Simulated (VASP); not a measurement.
All values below come from PBE GGA, VASP's PBE PAW potentials (set 64) (plane waves; VASP).

The input files of a VASP run:

### POSCAR
```
Ag
1.0
  0.0000000000   8.2823036968   8.2823036968
  8.2823036968   0.0000000000   8.2823036968
  8.2823036968   8.2823036968   0.0000000000
Ag
64
direct
  0.0000000000   0.0000000000   0.0000000000
  0.0000000000   0.0000000000   0.2500000000
  0.0000000000   0.0000000000   0.5000000000
  0.0000000000   0.0000000000   0.7500000000
  0.0000000000   0.2500000000   0.0000000000
  0.0000000000   0.2500000000   0.2500000000
  0.0000000000   0.2500000000   0.5000000000
  0.0000000000   0.2500000000   0.7500000000
  0.0000000000   0.5000000000   0.0000000000
  0.0000000000   0.5000000000   0.2500000000
  0.0000000000   0.5000000000   0.5000000000
  0.0000000000   0.5000000000   0.7500000000
  0.0000000000   0.7500000000   0.0000000000
  0.0000000000   0.7500000000   0.2500000000
  0.0000000000   0.7500000000   0.5000000000
  0.0000000000   0.7500000000   0.7500000000
  0.2500000000   0.0000000000   0.0000000000
  0.2500000000   0.0000000000   0.2500000000
  0.2500000000   0.0000000000   0.5000000000
  0.2500000000   0.0000000000   0.7500000000
  0.2500000000   0.2500000000   0.0000000000
  0.2500000000   0.2500000000   0.2500000000
  0.2500000000   0.2500000000   0.5000000000
  0.2500000000   0.2500000000   0.7500000000
  0.2500000000   0.5000000000   0.0000000000
  0.2500000000   0.5000000000   0.2500000000
  0.2500000000   0.5000000000   0.5000000000
  0.2500000000   0.5000000000   0.7500000000
  0.2500000000   0.7500000000   0.0000000000
  0.2500000000   0.7500000000   0.2500000000
  0.2500000000   0.7500000000   0.5000000000
  0.2500000000   0.7500000000   0.7500000000
  0.5000000000   0.0000000000   0.0000000000
  0.5000000000   0.0000000000   0.2500000000
  0.5000000000   0.0000000000   0.5000000000
  0.5000000000   0.0000000000   0.7500000000
  0.5000000000   0.2500000000   0.0000000000
  0.5000000000   0.2500000000   0.2500000000
  0.5000000000   0.2500000000   0.5000000000
  0.5000000000   0.2500000000   0.7500000000
  0.5000000000   0.5000000000   0.0000000000
  0.5000000000   0.5000000000   0.2500000000
  0.5000000000   0.5000000000   0.5000000000
  0.5000000000   0.5000000000   0.7500000000
  0.5000000000   0.7500000000   0.0000000000
  0.5000000000   0.7500000000   0.2500000000
  0.5000000000   0.7500000000   0.5000000000
  0.5000000000   0.7500000000   0.7500000000
  0.7500000000   0.0000000000   0.0000000000
  0.7500000000   0.0000000000   0.2500000000
  0.7500000000   0.0000000000   0.5000000000
  0.7500000000   0.0000000000   0.7500000000
  0.7500000000   0.2500000000   0.0000000000
  0.7500000000   0.2500000000   0.2500000000
  0.7500000000   0.2500000000   0.5000000000
  0.7500000000   0.2500000000   0.7500000000
  0.7500000000   0.5000000000   0.0000000000
  0.7500000000   0.5000000000   0.2500000000
  0.7500000000   0.5000000000   0.5000000000
  0.7500000000   0.5000000000   0.7500000000
  0.7500000000   0.7500000000   0.0000000000
  0.7500000000   0.7500000000   0.2500000000
  0.7500000000   0.7500000000   0.5000000000
  0.7500000000   0.7500000000   0.7500000000
```

### QPOINTS
```
k-points along high-symmetry lines
13
Line-mode
Cartesian
  0.000000   0.000000   0.000000 ! GAMMA
  0.000000   0.241479   0.000000 ! X

  0.000000   0.241479   0.000000 ! X
  0.060370   0.241479   0.060370 ! U

  0.181109   0.181109  -0.000000 ! K
  0.000000   0.000000   0.000000 ! GAMMA

  0.000000   0.000000   0.000000 ! GAMMA
  0.120739   0.120739   0.120739 ! L

  0.120739   0.120739   0.120739 ! L
  0.120739   0.241479  -0.000000 ! W

  0.120739   0.241479  -0.000000 ! W
  0.000000   0.241479   0.000000 ! X
```

KPOINTS:
```
Regular mesh
0
Gamma
3 3 3
0 0 0
```

**INCAR**
```
LREAL = .FALSE.   ! projection in real space or not
NFREE = 2
SIGMA = 0.1   ! width (eV)
ISIF = 2   ! forces and stress, cell fixed
LASPH = .TRUE.
PREC = Accurate
SYSTEM = Ag
LWAVE = .FALSE.
ISMEAR = 1
ENCUT = 400
LMAXMIX = 4
NSW = 1   ! most ionic steps
NELM = 100
POTIM = 0.015   ! step
ALGO = Normal   ! blocked Davidson
LCHARG = .FALSE.
EDIFF = 1E-7   ! SCF stop (eV)
LPHON_DISPERSION = .TRUE.
GGA = PE
IBRION = 6   ! finite differences
```

POTCAR, in this order: Ag (PBE.64 set). Program: vasp_std.

What VASP printed:

OSZICAR:
```
       N       E                     dE             d eps       ncg     rms          rms(c)
DAV:   1     0.456250702624E+04    0.45625E+04   -0.30926E+05  3376   0.135E+03
DAV:   2    -0.161332304376E+02   -0.45786E+04   -0.43484E+04  3432   0.345E+02
DAV:   3    -0.187337075235E+03   -0.17120E+03   -0.16686E+03  3584   0.693E+01
DAV:   4    -0.189130356372E+03   -0.17933E+01   -0.17877E+01  3584   0.698E+00
DAV:   5    -0.189143256606E+03   -0.12900E-01   -0.12898E-01  3576   0.588E-01    0.376E+01
DAV:   6    -0.174204974004E+03    0.14938E+02   -0.54021E+01  3488   0.157E+01    0.251E+01
DAV:   7    -0.173815482127E+03    0.38949E+00   -0.70195E-01  3482   0.125E+00    0.142E+01
DAV:   8    -0.173655095739E+03    0.16039E+00   -0.37622E-02  3520   0.361E-01    0.452E-01
DAV:   9    -0.173655536994E+03   -0.44126E-03   -0.11916E-03  3560   0.605E-02    0.132E-01
DAV:  10    -0.173656014625E+03   -0.47763E-03   -0.34637E-04  3504   0.401E-02    0.186E-02
DAV:  11    -0.173656018083E+03   -0.34582E-05   -0.91135E-06  3568   0.623E-03    0.473E-03
DAV:  12    -0.173656015378E+03    0.27053E-05   -0.27362E-07  2712   0.938E-04    0.338E-03
DAV:  13    -0.173656015988E+03   -0.60946E-06   -0.21902E-08  1840   0.265E-04    0.274E-04
DAV:  14    -0.173656016028E+03   -0.40236E-07   -0.23446E-09  1808   0.848E-05
   1 F= -.17365602E+03 E0= -.17364534E+03  d E =-.320400E-01
 Found     1 degrees of freedom:
       N       E                     dE             d eps       ncg     rms          rms(c)
DAV:   1    -0.173654806818E+03    0.12092E-02   -0.15513E+00  5076   0.173E+00    0.507E-02
DAV:   2    -0.173655548698E+03   -0.74188E-03   -0.75620E-03  5314   0.181E-01    0.385E-02
DAV:   3    -0.173655529399E+03    0.19299E-04   -0.64995E-05  5328   0.140E-02    0.288E-02
DAV:   4    -0.173655512040E+03    0.17359E-04   -0.81300E-05  5198   0.131E-02    0.594E-03
DAV:   5    -0.173655511232E+03    0.80791E-06   -0.16434E-06  5264   0.373E-03    0.340E-03
DAV:   6    -0.173655511025E+03    0.20691E-06   -0.47800E-07  5194   0.115E-03    0.140E-03
DAV:   7    -0.173655510986E+03    0.39741E-07   -0.22160E-07  4120   0.682E-04
   2 F= -.17365551E+03 E0= -.17364483E+03  d E =-.320280E-01
       N       E                     dE             d eps       ncg     rms          rms(c)
DAV:   1    -0.173653029544E+03    0.24815E-02   -0.55264E+00  5064   0.307E+00    0.102E-01
DAV:   2    -0.173655650934E+03   -0.26214E-02   -0.26954E-02  5314   0.341E-01    0.758E-02
DAV:   3    -0.173655568855E+03    0.82079E-04   -0.24880E-04  5336   0.278E-02    0.529E-02
DAV:   4    -0.173655515928E+03    0.52927E-04   -0.27570E-04  5190   0.243E-02    0.115E-02
DAV:   5    -0.173655511778E+03    0.41497E-05   -0.80040E-06  5264   0.679E-03    0.606E-03
DAV:   6    -0.173655511027E+03    0.75086E-06   -0.22243E-06  5218   0.235E-03    0.193E-03
DAV:   7    -0.173655510988E+03    0.38868E-07   -0.40106E-07  5200   0.968E-04
   3 F= -.17365551E+03 E0= -.17364483E+03  d E =-.320280E-01
```

OUTCAR:
```
------------------------ aborting loop because EDIFF is reached ----------------------------------------
  FORCE on cell =-STRESS in cart. coord.  units (eV):
  Direction    XX          YY          ZZ          XY          YZ          ZX
  --------------------------------------------------------------------------------------
  Total        1.5217185      1.5212285      1.5212285      0.0000000     -0.0000000      0.0000000
  in kB        2.1456627      2.1449718      2.1449718      0.0000000     -0.0000000      0.0000000
  external PRESSURE =       2.1452021 kB  Pullay stress =       0.0000000 kB
  volume of cell :     1136.27
      direct lattice vectors                 reciprocal lattice vectors
     0.000000000  8.282303697  8.282303697    -0.060369677  0.060369677  0.060369677
     8.282303697  0.000000000  8.282303697     0.060369677 -0.060369677  0.060369677
     8.282303697  8.282303697  0.000000000     0.060369677  0.060369677 -0.060369677
 POSITION                                       TOTAL-FORCE (eV/Angst)
 -----------------------------------------------------------------------------------
     -0.01500      0.00000      0.00000         0.067620      0.000000      0.000000
      2.07058      2.07058      0.00000        -0.008733     -0.009760      0.000000
      4.14115      4.14115      0.00000         0.000396      0.000582      0.000000
      6.21173      6.21173      0.00000        -0.009154     -0.010340      0.000000
      2.07058      0.00000      2.07058        -0.008733      0.000000     -0.009760
      4.14115      2.07058      2.07058        -0.000465     -0.000264     -0.000264
      6.21173      4.14115      2.07058        -0.000175     -0.000267     -0.000214
      8.28230      6.21173      2.07058         0.001836      0.000024     -0.000024
      4.14115      0.00000      4.14115         0.000396      0.000000      0.000582
      6.21173      2.07058      4.14115        -0.000175     -0.000214     -0.000267
      8.28230      4.14115      4.14115         0.000543      0.000000      0.000000
     10.35288      6.21173      4.14115        -0.000177     -0.000212     -0.000263
      6.21173      0.00000      6.21173        -0.009154      0.000000     -0.010340
      8.28230      2.07058      6.21173         0.001836     -0.000024      0.000024
     10.35288      4.14115      6.21173        -0.000177     -0.000263     -0.000212
     12.42346      6.21173      6.21173        -0.000469     -0.000265     -0.000265
      0.00000      2.07058      2.07058         0.001836     -0.000024     -0.000024
      2.07058      4.14115      2.07058        -0.000177     -0.000263      0.000212
      4.14115      6.21173      2.07058        -0.000469     -0.000265      0.000265
      6.21173      8.28230      2.07058        -0.009154      0.000000      0.010340
      2.07058      2.07058      4.14115        -0.000177      0.000212     -0.000263
      4.14115      4.14115      4.14115        -0.000588      0.000000      0.000000
      6.21173      6.21173      4.14115        -0.000175      0.000214      0.000267
      8.28230      8.28230      4.14115         0.000393      0.000000     -0.000003
      4.14115      2.07058      6.21173        -0.000469      0.000265     -0.000265
      6.21173      4.14115      6.21173        -0.000175      0.000267      0.000214
      8.28230      6.21173      6.21173         0.000006      0.000002      0.000002
     10.35288      8.28230      6.21173         0.000102      0.000000     -0.000160
      6.21173      2.07058      8.28230        -0.009154      0.010340      0.000000
      8.28230      4.14115      8.28230         0.000393     -0.000003      0.000000
     10.35288      6.21173      8.28230         0.000102     -0.000160      0.000000
     12.42346      8.28230      8.28230        -0.000484      0.000000      0.000000
      0.00000      4.14115      4.14115         0.000543      0.000000      0.000000
      2.07058      6.21173      4.14115        -0.000177     -0.000212      0.000263
      4.14115      8.28230      4.14115         0.000396      0.000000     -0.000582
      6.21173     10.35288      4.14115        -0.000175     -0.000214      0.000267
      2.07058      4.14115      6.21173        -0.000177      0.000263     -0.000212
      4.14115      6.21173      6.21173        -0.000465      0.000264      0.000264
      6.21173      8.28230      6.21173         0.000106      0.000000      0.000159
      8.28230     10.35288      6.21173         0.000006     -0.000002      0.000002
      4.14115      4.14115      8.28230         0.000396     -0.000582      0.000000
      6.21173      6.21173      8.28230         0.000106      0.000159      0.000000
      8.28230      8.28230      8.28230         0.000173      0.000000      0.000000
     10.35288     10.35288      8.28230         0.000102      0.000160      0.000000
      6.21173      4.14115     10.35288        -0.000175      0.000267     -0.000214
      8.28230      6.21173     10.35288         0.000006      0.000002     -0.000002
     10.35288      8.28230     10.35288         0.000102      0.000000      0.000160
     12.42346     10.35288     10.35288        -0.000469      0.000265      0.000265
      0.00000      6.21173      6.21173         0.001836      0.000024      0.000024
      2.07058      8.28230      6.21173        -0.008733      0.000000      0.009760
      4.14115     10.35288      6.21173        -0.000465     -0.000264      0.000264
      6.21173     12.42346      6.21173        -0.000175     -0.000267      0.000214
      2.07058      6.21173      8.28230        -0.008733      0.009760      0.000000
      4.14115      8.28230      8.28230        -0.000478      0.000000      0.000000
      6.21173     10.35288      8.28230         0.000106     -0.000159      0.000000
      8.28230     12.42346      8.28230         0.000393      0.000003      0.000000
      4.14115      6.21173     10.35288        -0.000465      0.000264     -0.000264
      6.21173      8.28230     10.35288         0.000106      0.000000     -0.000159
      8.28230     10.35288     10.35288         0.000006     -0.000002     -0.000002
     10.35288     12.42346     10.35288        -0.000177      0.000263      0.000212
      6.21173      6.21173     12.42346        -0.000175      0.000214     -0.000267
      8.28230      8.28230     12.42346         0.000393      0.000000      0.000003
     10.35288     10.35288     12.42346        -0.000177      0.000212      0.000263
     12.42346     12.42346     12.42346        -0.000588      0.000000      0.000000
 -----------------------------------------------------------------------------------
    total drift:                                0.000048     -0.000000     -0.000001
  FREE ENERGIE OF THE ION-ELECTRON SYSTEM (eV)
  ---------------------------------------------------
  free  energy   TOTEN  =      -173.6555109884 eV

  energy  without entropy=     -173.6234830025  energy(sigma->0) =     -173.64483499
```
(Selected blocks of OUTCAR.)

The cell is a supercell, built from Ag (fcc).
